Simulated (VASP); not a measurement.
Level of theory: PBE GGA, VASP's PBE PAW potentials (set 64) (plane waves; VASP 6.6.1).

A VASP calculation is set up with these files.

INCAR:
```
ALGO = Normal
EDIFF = 1E-6
EDIFFG = -0.02
ENCUT = 620
GGA = PE
IBRION = 2
ISIF = 3
ISMEAR = 0
LASPH = .TRUE.
LCHARG = .FALSE.
LMAXMIX = 4
LREAL = .FALSE.
LWAVE = .FALSE.
NELM = 100
NSW = 40
PREC = Accurate
PSTRESS = 450
SIGMA = 0.05
SYSTEM = PbF2
```

KPOINTS:
```
Automatic mesh
0
Gamma
7 7 7
0 0 0
```

### POSCAR
```
PbF2
1
   -0.0000000000     2.6983591686     2.6983591686
    2.6983591686    -0.0000000000     2.6983591686
    2.6983591686     2.6983591686     0.0000000000
Pb F
1 2
Direct
  1.0000000000   0.0000000000   1.0000000000
  0.2500000000   0.2500000000   0.2500000000
  0.7500000000   0.7500000000   0.7500000000
```

POTCAR, in this order: Pb_d F (PBE.64 set). Program: vasp_std.

The resulting files:

File OUTCAR:
```
 ion  position               nearest neighbor table
   1  0.000  0.000  0.000-   3 2.34   3 2.34   3 2.34   2 2.34   3 2.34   2 2.34   2 2.34   2 2.34
  LATTYP: Found a face centered cubic cell.
 ALAT       =     5.3967183372
 Subroutine PRICEL returns:
 Original cell was already a primitive cell.
 Subroutine GETGRP returns: Found 48 space group operations
The static configuration has the point symmetry O_h .
The dynamic configuration has the point symmetry O_h .
 Subroutine INISYM returns: Found 48 space group operations
 Subroutine IBZKPT returns following result:
 Found     20 irreducible k-points:

 Following reciprocal coordinates:
            Coordinates               Weight
  0.000000  0.000000  0.000000      1.000000
  0.142857  0.000000  0.000000      8.000000
  0.285714  0.000000  0.000000      8.000000
  0.428571  0.000000  0.000000      8.000000
  0.142857  0.142857  0.000000      6.000000
  0.285714  0.142857  0.000000     24.000000
  0.428571  0.142857  0.000000     24.000000
 -0.428571  0.142857  0.000000     24.000000
 -0.285714  0.142857  0.000000     24.000000
 -0.142857  0.142857  0.000000     12.000000
  0.285714  0.285714  0.000000      6.000000
  0.428571  0.285714  0.000000     24.000000
 -0.428571  0.285714  0.000000     24.000000
 -0.285714  0.285714  0.000000     12.000000
  0.428571  0.428571  0.000000      6.000000
 -0.428571  0.428571  0.000000     12.000000
  0.428571  0.285714  0.142857     24.000000
 -0.428571  0.285714  0.142857     48.000000
 -0.428571  0.428571  0.142857     24.000000
 -0.285714  0.428571  0.142857     24.000000
   k-points           NKPTS =     20   k-points in BZ     NKDIM =     20   number of bands    NBANDS=     18
   number of dos      NEDOS =    301   number of ions     NIONS =      3
   total plane-waves  NPLWV =  32768
   dimension x,y,z NGX =    32 NGY =   32 NGZ =   32
   dimension x,y,z NGXF=    64 NGYF=   64 NGZF=   64
   ions per type =               1   2
   PREC   = accura    normal or accurate (medium, high low for compatibility)
   ISTART =      0    job   : 0-new  1-cont  2-samecut
   ICHARG =      2    charge: 1-file 2-atom 10-const
   ISPIN  =      1    spin polarized calculation?
   LNONCOLLINEAR =      F non collinear calculations
   LSORBIT =      F    spin-orbit coupling
   INIWAV =      1    electr: 0-lowe 1-rand  2-diag
   ENCUT  =  620.0 eV  45.57 Ry    6.75 a.u.   7.75  7.75  7.75*2*pi/ulx,y,z
   NELM   =    100;   NELMIN=  2; NELMDL= -5     # of ELM steps
   EDIFF  = 0.1E-05   stopping-criterion for ELM
   LREAL  =      F    real-space projection
   NLSPLINE    = F    spline interpolate recip. space projectors
   LMAXMIX     =    4 max onsite mixed and CHGCAR
   VOSKOWN=      0    Vosko Wilk Nusair interpolation
   EDIFFG = -.2E-01   stopping-criterion for IOM
   NSW    =     40    number of steps for IOM
   NBLOCK =      1;   KBLOCK =     40    inner block; outer block
   IBRION =      2    ionic relax: 0-MD 1-quasi-New 2-CG
   NFREE  =      1    steps in history (QN), initial steepest desc. (CG)
   ISIF   =      3    stress and relaxation
   ISYM   =      2    0-nonsym 1-usesym 2-fastsym
   TEIN   =    0.0    initial temperature
   TEBEG  =    0.0;   TEEND  =   0.0 temperature during run
   SMASS  =  -3.00    Nose mass-parameter (am)
   PSTRESS=  450.0 pullay stress
   NELECT =      28.0000    total number of electrons
   EFERMI =   0.00;   METHOD = LEGACY
   ISMEAR =     0;   SIGMA  =   0.05  broadening in eV -4-tet -1-fermi 0-gaus
   IALGO  =     38    algorithm
   LDIAG  =      T    sub-space diagonalisation (order eigenvalues)
   IMIX   =      4    mixing-type and parameters
     AMIX     =   0.40;   BMIX     =  1.00
     AMIX_MAG =   1.60;   BMIX_MAG =  1.00
     AMIN     =   0.10
...
```

### OSZICAR
```
       N       E                     dE             d eps       ncg     rms          rms(c)
DAV:   1     0.337866016437E+03    0.33787E+03   -0.17000E+04   720   0.217E+03
DAV:   2     0.145534556927E+02   -0.32331E+03   -0.31207E+03   808   0.524E+02
DAV:   3    -0.136530070252E+02   -0.28206E+02   -0.27928E+02   854   0.170E+02
DAV:   4    -0.143790492119E+02   -0.72604E+00   -0.72517E+00   804   0.268E+01
DAV:   5    -0.144007369224E+02   -0.21688E-01   -0.21687E-01   854   0.471E+00    0.778E+00
DAV:   6    -0.127917699346E+02    0.16090E+01   -0.77012E+00  1010   0.290E+01    0.203E+00
DAV:   7    -0.128064530261E+02   -0.14683E-01   -0.29091E-01   736   0.470E+00    0.131E+00
DAV:   8    -0.128133648380E+02   -0.69118E-02   -0.67896E-02   744   0.433E+00    0.456E-01
DAV:   9    -0.128105288781E+02    0.28360E-02   -0.92742E-03  1038   0.135E+00    0.141E-01
DAV:  10    -0.128112261131E+02   -0.69724E-03   -0.35560E-03   736   0.813E-01    0.690E-02
DAV:  11    -0.128112339092E+02   -0.77961E-05   -0.61785E-04   822   0.366E-01    0.124E-02
DAV:  12    -0.128112378339E+02   -0.39247E-05   -0.35947E-05   752   0.626E-02    0.401E-03
DAV:  13    -0.128112386259E+02   -0.79203E-06   -0.22537E-06   678   0.192E-02
   1 F= -.17747430E+01 E0= -.17747430E+01  d E =-.177474E+01
```

OUTCAR:
```
------------------------ aborting loop because EDIFF is reached ----------------------------------------
  FORCE on cell =-STRESS in cart. coord.  units (eV):
  Direction    XX          YY          ZZ          XY          YZ          ZX
  --------------------------------------------------------------------------------------
  Total       11.0140491     11.0140491     11.0140491     -0.0000000      0.0000000      0.0000000
  in kB      449.0847678    449.0847678    449.0847678     -0.0000000      0.0000000      0.0000000
  external PRESSURE =      -0.9152322 kB  Pullay stress =     450.0000000 kB
  volume of cell :       39.29
      direct lattice vectors                 reciprocal lattice vectors
     0.000000000  2.698359169  2.698359169    -0.185297793  0.185297793  0.185297793
     2.698359169  0.000000000  2.698359169     0.185297793 -0.185297793  0.185297793
     2.698359169  2.698359169  0.000000000     0.185297793  0.185297793 -0.185297793
 POSITION                                       TOTAL-FORCE (eV/Angst)
 -----------------------------------------------------------------------------------
      0.00000      0.00000      0.00000         0.000000      0.000000      0.000000
      1.34918      1.34918      1.34918        -0.000000     -0.000000     -0.000000
      4.04754      4.04754      4.04754         0.000000      0.000000      0.000000
 -----------------------------------------------------------------------------------
    total drift:                                0.000000     -0.000000      0.000000
  FREE ENERGIE OF THE ION-ELECTRON SYSTEM (eV)
  ---------------------------------------------------
  free  energy   TOTEN  =       -12.8112386259 eV

  energy  without entropy=      -12.8112386259  energy(sigma->0) =      -12.81123863
  enthalpy is  TOTEN    =        -1.7747429724 eV   P V=       11.0364956535

 reached required accuracy - stopping structural energy minimisation
```
(Selected blocks of OUTCAR.)

The compound is PbF2 in the fluorite structure, the β form. It was relaxed first under an external pressure of 45 GPa. At this pressure the fluorite cell is hypothetical, held by its symmetry: real PbF2 leaves this structure for the denser cotunnite form at far lower pressure.
